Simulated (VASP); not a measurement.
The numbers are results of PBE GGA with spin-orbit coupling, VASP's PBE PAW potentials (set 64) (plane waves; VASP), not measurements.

The input files of a VASP run:

### INCAR
```
SYSTEM  =  NiSb
PREC  =  Accurate; ENCUT  =  300; LREAL  =  .FALSE.
LASPH  =  .TRUE.
EDIFF  =  1E-6; NELM  =  100; ALGO  =  Normal
LMAXMIX  =  4
ISMEAR  =  0; SIGMA  =  0.272
GGA  =  PE; GGA_COMPAT  =  .FALSE.
MAGMOM  =  12*0.0; LSORBIT  =  .TRUE.; LNONCOLLINEAR  =  .TRUE.
ISIF  =  2
LWAVE  =  .FALSE.; LCHARG  =  .FALSE.; LORBIT  =  11
```

### POSCAR
```
NiSb
3.929670
  1.0000000000   0.0000000000   0.0000000000
 -0.5000000000   0.8660253914   0.0000000000
  0.0000000000   0.0000000000   1.3019388396
Ni Sb
2 2
Cart
 -0.0045330000  -0.0027245159   0.0020232130
 -0.0025085000   0.0013432054   0.6561316073
  0.0077885000   0.5781646135   0.3250068984
  0.4992530000   0.2892420884   0.9697465408
```

File KPOINTS:
```
Automatic mesh
0
G
5 5 4
```

POTCAR, in this order: Ni Sb (PBE.64 set). Program: vasp_ncl.

At this cut-off the stress carries a Pulay error, which pulls relaxed volumes low.

**Question.** Predict the energy per atom (σ→0), pressure, largest force, band gap (on the k-mesh).

**Answer.** 
```json
{
  "energy per atom (σ→0)": "-5.096 eV/atom",
  "band gap (on the k-mesh)": "none (metal, semimetal or under 0.01 eV)",
  "pressure": "40.9 kbar",
  "largest_force": "0.339 eV/Å"
}
```

**OSZICAR**
```
...
DAV:  10    -0.204308011478E+02    0.17602E-01   -0.11438E-01  8780   0.102E+01    0.651E-01
DAV:  11    -0.204315836448E+02   -0.78250E-03   -0.10592E-02  8910   0.159E+00    0.442E-01
DAV:  12    -0.204321177686E+02   -0.53412E-03   -0.20698E-03  9196   0.655E-01    0.297E-01
DAV:  13    -0.204312057648E+02    0.91200E-03   -0.21608E-03  8600   0.910E-01    0.471E-02
DAV:  14    -0.204312083276E+02   -0.25627E-05   -0.24554E-04 10230   0.125E-01    0.329E-02
DAV:  15    -0.204312047016E+02    0.36259E-05   -0.11828E-05  8178   0.402E-02    0.654E-03
DAV:  16    -0.204312043305E+02    0.37110E-06   -0.57080E-07  5162   0.109E-02
   1 F= -.20431204E+02 E0= -.20384284E+02  d E =-.938399E-01  mag=     0.0000    -0.0000     0.0000
```

The structure comes from a computed database's NiSb entry; how it stands against other phases isn't given here. The cell was not relaxed at this level, atoms are displaced from their ideal sites. The k-mesh is coarse (spacing up to 0.37 per Å, 2π included), so the numbers may not be converged in it. The run is one of a series of settings (GGA_COMPAT = .FALSE., LNONCOLLINEAR = .TRUE., LSORBIT = .TRUE., MAGMOM = 0.0 0.0 0.0 0.0 0.0 0.0 0.0 0.0 0.0 0.0 0.0 0.0, program vasp_ncl against the base run), some of them coarse on purpose.
